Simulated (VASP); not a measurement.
# Fe3Cl (Fm-3m) in VASP: settings compared

Aim: see how the results for Fe3Cl move with the level of theory and the settings. Levels: r2SCAN+D3(BJ)+U, SCAN+D3+U. Tasks: single point, band structure.

Everything below comes from runs of VASP 6.6.1. Logs are shortened: lines on timing, memory, paths and dates and some standing lists are left out, and cuts for length are marked.

**1. Starting point**

Symmetry: Fm-3m, No. 225, cubic system. Conventional cell: a = 6.854 Å, b = 6.854 Å, c = 6.854 Å, α = 90.00°, β = 90.00°, γ = 90.00°. Fe (site symmetry -43m) has 4 Cl at 2.97 Å and 4 Fe at 2.97 Å as nearest neighbours. Around Fe (site symmetry m-3m) lie 8 Fe at 2.97 Å. Around Cl (site symmetry m-3m) lie 8 Fe at 2.97 Å.

The cell was built by a generator and needn't be a form met in nature.

**2. Single point, r2SCAN+D3(BJ)+U, collinear spin, antiferromagnetic start**

run.py

```python
from ase.calculators.vasp import Vasp
from ase.dft.bandgap import bandgap
from ase.io import read

atoms = read('Fe3Cl.cif')
atoms.set_initial_magnetic_moments([3.0, -3.0, 3.0, 0.0])
calc = Vasp(
    directory='calc',
    xc='r2scan',
    pp='PBE',
    setups='recommended',
    pp_version='54',
    prec='Accurate',
    encut=520,
    ediff=1e-06,
    ismear=-1,
    sigma=0.1,
    lreal=False,
    lasph=True,
    nelm=120,
    algo='Normal',
    isif=2,
    lwave=False,
    lcharg=False,
    ispin=2,
    lorbit=11,
    lmaxmix=4,
    ldautype=1,
    ldauprint=1,
    lmixtau=True,
    ivdw=12,
    vdw_s6=1.0,
    vdw_s8=0.78981345,
    vdw_a1=0.49484001,
    vdw_a2=5.73083694,
    ldau_luj={'Fe': {'L': 2, 'U': 4.5, 'J': 0.9}},
    kpts=[7, 7, 7],
    gamma=True,
)
atoms.calc = calc

print('energy (eV):', atoms.get_potential_energy())
print('free energy (eV):', atoms.get_potential_energy(force_consistent=True))
print('forces (eV/A):')
print(atoms.get_forces())
print('stress (eV/A^3, Voigt):', atoms.get_stress())
print('Fermi level (eV):', calc.get_fermi_level())
print('moment (muB):', atoms.get_magnetic_moment())
print('site moments (muB):', atoms.get_magnetic_moments())
gap, top, bottom = bandgap(calc)
print('band gap (eV):', gap, 'from (spin, k, band)', top, 'to', bottom)
```

Fe3Cl.cif

```cif
data_Fe3Cl
_cell_length_a 4.84651002
_cell_length_b 4.84651002
_cell_length_c 4.84651002
_cell_angle_alpha 60.00000000
_cell_angle_beta 60.00000000
_cell_angle_gamma 60.00000000
_space_group_name_H-M_alt 'P1'
_space_group_name_Hall 'P 1'
_space_group_IT_number 1
loop_
_space_group_symop_operation_xyz
'x,y,z'
loop_
_atom_site_label
_atom_site_type_symbol
_atom_site_symmetry_multiplicity
_atom_site_Wyckoff_symbol
_atom_site_fract_x
_atom_site_fract_y
_atom_site_fract_z
_atom_site_occupancy
Fe1 Fe 1 a 0.7500000000 0.7500000000 0.7500000000 1
Fe2 Fe 1 a 0.2500000000 0.2500000000 0.2500000000 1
Fe3 Fe 1 a 0.0000000000 0.0000000000 0.0000000000 1
Cl1 Cl 1 a 0.5000000000 0.5000000000 0.5000000000 1
```

Potentials or basis: VASP PAW PBE potentials, release 54 (Fe, Cl).

Run with:

```
python run.py
```

The log of the run:

```text
energy (eV): -40.35308027
free energy (eV): -40.38389087
forces (eV/A):
[[-0. -0.  0.]
 [ 0.  0.  0.]
 [ 0.  0. -0.]
 [ 0.  0. -0.]]
stress (eV/A^3, Voigt): [0.06611594 0.06611594 0.06611594 0.         0.         0.        ]
Fermi level (eV): 3.32216475
moment (muB): 3.445144
site moments (muB): [ 3.447 -3.041  3.373  0.014]
band gap (eV): 0.0 from (spin, k, band) (None, None, None) to (None, None, None)
```

OUTCAR:

```text
ENCUT = 520.000000
   EDIFF = 1.00e-06
   METAGGA = R2SCAN
   PREC = Accurate
   ISIF = 2
   ISMEAR = -1
   ISPIN = 2
   LORBIT = 11
   NELM = 120
   IVDW = 12
   LASPH = .TRUE.
   LREAL = .FALSE.
 IVDW          = 12

 ion  position               nearest neighbor table
   1  0.750  0.750  0.750-   3 2.97   3 2.97   3 2.97   3 2.97
   2  0.250  0.250  0.250-   3 2.97   3 2.97   3 2.97   3 2.97
   3  0.000  0.000  0.000-   1 2.97   2 2.97   1 2.97   1 2.97   2 2.97   1 2.97   2 2.97   2 2.97

   4  0.500  0.500  0.500-

  LATTYP: Found a face centered cubic cell.
 ALAT       =     6.8540002005

  Lattice vectors:

 A1 = (   4.8465100200,   0.0000000000,   0.0000000000)
 A2 = (   2.4232550100,   4.1972007970,   0.0000000000)
 A3 = (   2.4232550100,   1.3990669323,   3.9571588608)

Analysis of symmetry for initial positions (statically):
=====================================================================
 Subroutine PRICEL returns:
 Original cell was already a primitive cell.

 Routine SETGRP: Setting up the symmetry group for a
 face centered cubic supercell.

 Subroutine GETGRP returns: Found 48 space group operations
 (whereof 48 operations were pure point group operations)
 out of a pool of 48 trial point group operations.

The static configuration has the point symmetry O_h .

Analysis of symmetry for dynamics (positions and initial velocities):
=====================================================================
 Subroutine PRICEL returns:
 Original cell was already a primitive cell.

 Routine SETGRP: Setting up the symmetry group for a
[... 280 lines left out ...]
  band No.  band energies     occupation
      1     -13.8109      1.00000
      2      -2.7880      1.00000
      3      -2.7880      1.00000
      4      -2.5101      1.00000
      5      -2.5101      1.00000
      6      -2.5100      1.00000
[... 469 lines left out ...]
     20       5.3327      0.00000
     21       7.7849      0.00000
 Fermi energy:         3.3221647472

 spin component 2

 k-point     1 :       0.0000    0.0000    0.0000
  band No.  band energies     occupation
      1     -13.8047      1.00000
      2      -2.1107      1.00000
      3      -2.1106      1.00000
      4      -2.1106      1.00000
      5      -1.3272      1.00000
      6      -0.0396      1.00000
[... 469 lines left out ...]
     20       6.2224      0.00000
     21       6.8378      0.00000

------------------------ aborting loop because EDIFF is reached ----------------------------------------

 Edisp (eV)   -0.62389

 E8    (eV) :    -0.2055

  FORCE on cell =-STRESS in cart. coord.  units (eV):
  Direction    XX          YY          ZZ          XY          YZ          ZX
  --------------------------------------------------------------------------------------
  -------------------------------------------------------------------------------------
  Total      -5.32204    -5.32204    -5.32204    -0.00000    -0.00000    -0.00000
  in kB    -105.92941  -105.92941  -105.92941    -0.00000    -0.00000    -0.00000
  external pressure =     -105.93 kB  Pullay stress =        0.00 kB

 VOLUME and BASIS-vectors are now :
 -----------------------------------------------------------------------------
  energy-cutoff  :      520.00
  volume of cell :       80.50
      direct lattice vectors                 reciprocal lattice vectors
     4.846510020  0.000000000  0.000000000     0.206334042 -0.119127014 -0.084235520
     2.423255010  4.197200797  0.000000000     0.000000000  0.238254029 -0.084235520
     2.423255010  1.399066932  3.957158861     0.000000000  0.000000000  0.252706559

 POSITION                                       TOTAL-FORCE (eV/Angst)
 -----------------------------------------------------------------------------------
      7.26977      4.19720      2.96787        -0.000000     -0.000000      0.000000
      2.42326      1.39907      0.98929         0.000000      0.000000      0.000000
      0.00000      0.00000      0.00000         0.000000      0.000000     -0.000000
      4.84651      2.79813      1.97858         0.000000      0.000000     -0.000000
 -----------------------------------------------------------------------------------
    total drift:                                0.000018      0.000010      0.000007

  FREE ENERGIE OF THE ION-ELECTRON SYSTEM (eV)
  ---------------------------------------------------
  free  energy   TOTEN  =       -40.3838908744 eV

  energy  without entropy=      -40.3222696619  energy(sigma->0) =      -40.35308027

 total charge

# of ion       s       p       d       tot
------------------------------------------
    1        0.328   0.179   6.038   6.545
    2        0.297   0.128   6.366   6.791
    3        0.457   0.163   6.071   6.691
    4        1.641   3.439   0.000   5.080
--------------------------------------------------
tot          2.722   3.910  18.475  25.108

 magnetization (x)

# of ion       s       p       d       tot
------------------------------------------
    1       -0.012  -0.024   3.483   3.447
    2       -0.134  -0.022  -2.885  -3.041
    3        0.073  -0.042   3.342   3.373
    4       -0.003   0.017   0.000   0.014
--------------------------------------------------
tot         -0.075  -0.072   3.940   3.793
```

INCAR:

```text
ENCUT = 520.000000
SIGMA = 0.100000
VDW_S6 = 1.000000
VDW_S8 = 0.789813
VDW_A1 = 0.494840
VDW_A2 = 5.730837
EDIFF = 1.00e-06
ALGO = Normal
METAGGA = R2SCAN
PREC = Accurate
ISIF = 2
ISMEAR = -1
ISPIN = 2
LDAUPRINT = 1
LDAUTYPE = 1
LMAXMIX = 4
LORBIT = 11
NELM = 120
IVDW = 12
LASPH = .TRUE.
LCHARG = .FALSE.
LWAVE = .FALSE.
LMIXTAU = .TRUE.
LREAL = .FALSE.
LDAU = .TRUE.
LDAUL = 2 -1
LDAUU = 4.500 0.000
LDAUJ = 0.900 0.000
MAGMOM = 1*3.0000 1*-3.0000 1*3.0000 1*0.0000
```

It took 2.9 min on 1 thread of Intel Xeon 6975P-C (Granite Rapids), shared host; peak memory 0.29 GiB.

What came out:

```yaml
Free_energy: -40.3839 eV
Pressure: -10.6 GPa
Band_gap_on_the_k_mesh: none (metal or under the smearing width)
Net_moment: 3.45 μB per cell
Site_moments: Fe +3.45, -3.04, +3.37; Cl +0.01 μB
Valence_electrons_inside_the_program's_atomic_spheres: Fe 6.54, 6.79, 6.69; Cl 5.08
Dispersion_energy_per_atom: -0.156 eV
```

Eigenvalues of the final occupation matrices:
```tsv
site	spin	trace	eigenvalues
site 1 d	1	4.77	0.95 0.95 0.95 0.95 0.95
site 1 d	2	1.28	0.02 0.02 0.42 0.42 0.42
site 2 d	1	1.75	0.01 0.01 0.01 0.86 0.86
site 2 d	2	4.64	0.91 0.91 0.94 0.94 0.94
site 3 d	1	4.72	0.93 0.93 0.93 0.96 0.96
site 3 d	2	1.37	0.01 0.01 0.45 0.45 0.45
```

Caveat: the PAW data sets were made with another functional, which shifts forces and pressure a little; pairwise dispersion overbinds metals, which lowers pressure and volume.

**3. Band structure, SCAN+D3+U, collinear spin, antiferromagnetic start**

INCAR

```
SYSTEM = Fe3Cl
  PREC = Accurate
  ENCUT = 520
  EDIFF = 1E-7
  ISMEAR = 0
  SIGMA = 0.1
  LREAL = .False.
  LASPH = .True.
  NELM = 150
  ALGO = Normal
  ISIF = 2
  LWAVE = .False.
  LCHARG = .False.
  ISPIN = 2
  MAGMOM = 3 -3 3 0
  LORBIT = 11
  LMAXMIX = 4
  LDAU = .True.
  LDAUTYPE = 2
  LDAUL = 2 -1
  LDAUU = 5 0
  LDAUJ = 0 0
  LDAUPRINT = 1
  METAGGA = SCAN
  LMIXTAU = .True.
  IVDW = 11
  NBANDS = 28
```

KPOINTS

```
regular mesh
0
Gamma
  7 7 7
  0 0 0
```

POSCAR

```
Fe3Cl
1.0
    0.0000000000      3.4270001000      3.4270001000
    3.4270001000      0.0000000000      3.4270001000
    3.4270001000      3.4270001000      0.0000000000
Fe Cl
3 1
Direct
    0.7500000000      0.7500000000      0.7500000000
    0.2500000000      0.2500000000      0.2500000000
    0.0000000000      0.0000000000      0.0000000000
    0.5000000000      0.5000000000      0.5000000000
```

KPOINTS_OPT

```
path GXWKGLUWLK,UX
10
line-mode
reciprocal
 0.0000000000  0.0000000000  0.0000000000  G
 0.5000000000  0.0000000000  0.5000000000  X

 0.5000000000  0.0000000000  0.5000000000  X
 0.5000000000  0.2500000000  0.7500000000  W

 0.5000000000  0.2500000000  0.7500000000  W
 0.3750000000  0.3750000000  0.7500000000  K

 0.3750000000  0.3750000000  0.7500000000  K
 0.0000000000  0.0000000000  0.0000000000  G

 0.0000000000  0.0000000000  0.0000000000  G
 0.5000000000  0.5000000000  0.5000000000  L

 0.5000000000  0.5000000000  0.5000000000  L
 0.6250000000  0.2500000000  0.6250000000  U

 0.6250000000  0.2500000000  0.6250000000  U
 0.5000000000  0.2500000000  0.7500000000  W

 0.5000000000  0.2500000000  0.7500000000  W
 0.5000000000  0.5000000000  0.5000000000  L

 0.5000000000  0.5000000000  0.5000000000  L
 0.3750000000  0.3750000000  0.7500000000  K

 0.6250000000  0.2500000000  0.6250000000  U
 0.5000000000  0.0000000000  0.5000000000  X
```

Potentials or basis: VASP PAW PBE potentials, release 64 (Fe, Cl).

Run with:

```
cat potpaw_PBE.64/Fe/POTCAR potpaw_PBE.64/Cl/POTCAR > POTCAR
mpirun -np 1 vasp_std > vasp.out
```

It took 10 min on 1 thread of Intel Xeon 6975P-C (Granite Rapids), shared host; peak memory 0.31 GiB.

It converged, with:

| Property | Result |
| --- | --- |
| Free energy | -51.0970 eV |
| Pressure | -7.7 GPa |
| Band gap along the path | none (metal or under the smearing width) |
| Net moment | 3.23 μB per cell |
| Site moments | Fe +2.97, -3.05, +3.54; Cl -0.03 μB |
| Valence electrons inside the program's atomic spheres | Fe 6.84, 6.68; Cl 5.08 |
| Dispersion energy per atom | -0.090 eV |

Levels at the corners of the path, in eV from the Fermi level:
Spin up:
| point | band 15 | band 16 | band 17 | band 18 | band 19 | band 20 |
| --- | --- | --- | --- | --- | --- | --- |
| Γ | -2.92 | -1.08 | -1.06 | 3.57 | 3.57 | 3.58 |
| X | -1.94 | -1.24 | -1.06 | 1.25 | 2.25 | 2.88 |
| X | -1.94 | -1.24 | -1.06 | 1.25 | 2.25 | 2.88 |
| W | -1.22 | -1.14 | -1.05 | 1.00 | 1.35 | 1.77 |
| W | -1.22 | -1.14 | -1.05 | 1.00 | 1.35 | 1.77 |
| K | -1.32 | -1.19 | -1.13 | 0.68 | 1.46 | 2.69 |
| K | -1.32 | -1.19 | -1.13 | 0.68 | 1.46 | 2.69 |
| Γ | -2.92 | -1.08 | -1.06 | 3.57 | 3.57 | 3.58 |
| Γ | -2.92 | -1.08 | -1.06 | 3.57 | 3.57 | 3.58 |
| L | -1.42 | -1.28 | -1.26 | -0.54 | 2.57 | 2.57 |
| L | -1.42 | -1.28 | -1.26 | -0.54 | 2.57 | 2.57 |
| U | -1.32 | -1.18 | -1.14 | 0.69 | 1.46 | 2.69 |
| U | -1.32 | -1.18 | -1.14 | 0.69 | 1.46 | 2.69 |
| W | -1.22 | -1.14 | -1.05 | 1.00 | 1.35 | 1.77 |
| W | -1.22 | -1.14 | -1.05 | 1.00 | 1.35 | 1.77 |
| L | -1.42 | -1.28 | -1.26 | -0.54 | 2.57 | 2.57 |
| L | -1.42 | -1.28 | -1.26 | -0.54 | 2.57 | 2.57 |
| K | -1.32 | -1.19 | -1.13 | 0.68 | 1.46 | 2.69 |
| U | -1.32 | -1.18 | -1.14 | 0.69 | 1.46 | 2.69 |
| X | -1.94 | -1.24 | -1.06 | 1.25 | 2.25 | 2.88 |
Spin down:
```
point  band 12  band 13  band 14  band 15  band 16  band 17
    Γ    -0.99    -0.53    -0.51    -0.51     3.54     3.56
    X    -0.94    -0.22     0.09     0.12     1.17     2.82
    X    -0.94    -0.22     0.09     0.12     1.17     2.82
    W    -0.59    -0.17    -0.13     0.12     1.11     1.20
    W    -0.59    -0.17    -0.13     0.12     1.11     1.20
    K    -0.85    -0.25    -0.05     0.12     0.83     1.42
    K    -0.85    -0.25    -0.05     0.12     0.83     1.42
    Γ    -0.99    -0.53    -0.51    -0.51     3.54     3.56
    Γ    -0.99    -0.53    -0.51    -0.51     3.54     3.56
    L    -1.25    -0.45     0.06     0.08     0.17     2.65
    L    -1.25    -0.45     0.06     0.08     0.17     2.65
    U    -0.85    -0.24    -0.06     0.11     0.84     1.42
    U    -0.85    -0.24    -0.06     0.11     0.84     1.42
    W    -0.59    -0.17    -0.13     0.12     1.11     1.20
    W    -0.59    -0.17    -0.13     0.12     1.11     1.20
    L    -1.25    -0.45     0.06     0.08     0.17     2.65
    L    -1.25    -0.45     0.06     0.08     0.17     2.65
    K    -0.85    -0.25    -0.05     0.12     0.83     1.42
    U    -0.85    -0.24    -0.06     0.11     0.84     1.42
    X    -0.94    -0.22     0.09     0.12     1.17     2.82
```

Eigenvalues of the final occupation matrices:
| site | spin | trace | eigenvalues |
| --- | --- | --- | --- |
| site 1 d | 1 | 4.72 | 0.94 0.94 0.95 0.95 0.95 |
| site 1 d | 2 | 1.75 | 0.01 0.01 0.01 0.86 0.86 |
| site 2 d | 1 | 1.78 | 0.01 0.01 0.01 0.88 0.88 |
| site 2 d | 2 | 4.68 | 0.93 0.93 0.94 0.94 0.94 |
| site 3 d | 1 | 4.77 | 0.95 0.95 0.95 0.96 0.96 |
| site 3 d | 2 | 1.32 | 0.01 0.01 0.43 0.43 0.43 |

Caveat: the PAW data sets were made with another functional, which shifts forces and pressure a little; pairwise dispersion overbinds metals, which lowers pressure and volume. The state reached can hang on the start; a lower one may exist.
